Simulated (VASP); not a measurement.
VASP runs on Cr (bcc cell strained to orthorhombic, one atom moved off the body centre, AFM order) share one base input (PBE GGA, plane waves, VASP's PBE PAW potentials (set 64)) and change the settings named in each case.

### POSCAR
```
Cr
1
    2.8154870000     0.0000000000     0.0000000000
    0.0000000000     2.9264720000     0.0000000000
    0.0000000000     0.0000000000     2.8307900000
Cr
2
Direct
  0.0000000000   0.0000000000   0.0000000000
  0.5095430000   0.5000000000   0.5000000000
```

File KPOINTS:
```
Automatic mesh
0
Gamma
12 11 12
0 0 0
```

**INCAR**
```
SYSTEM = Cr
PREC = Accurate
ENCUT = 400
EDIFF = 1E-6
NELM = 100
ALGO = Normal
LREAL = .FALSE.
LASPH = .TRUE.
ISMEAR = 1
SIGMA = 0.1
GGA = PE
LMAXMIX = 4
ISPIN = 2
MAGMOM = 1.5 -1.5
LORBIT = 10
LWAVE = .FALSE.
LCHARG = .FALSE.
ISIF = 2
```

POTCAR, in this order: Cr_pv (PBE.64 set). Program: vasp_std.

```tsv
change	E(σ→0) (eV/atom)	pressure (GPa)	−TS (eV)	electronic steps
base run	-9.5167	0.28	0.0005	16
EDIFF = 1E-2	-9.5185	22.29	0.0008	8
EDIFF = 1E-3	-9.5164	-1.52	0.0007	10
EDIFF = 1E-4	-9.5167	-0.28	0.0005	13
EDIFF = 1E-5	-9.5167	0.25	0.0005	16
EDIFF = 1E-8	-9.5167	0.26	0.0005	20
```
  The base run's pressure lies -1.48 GPa from that at 700 eV (Pulay error).

Left out are runs that ran out of time, are held back, or changed the cell or the kind of run, fixed moments of cells without a moment, rows past the twelfth, gaps on odd meshes, pressures of charged cells and columns that move by less than the noise.

The crystal is a distorted form of bcc Cr with AFM order, not its equilibrium structure. The cell was not relaxed at this level, forces remain on its atoms. The spin order is the one that the start imposed; others were not tried in this run.
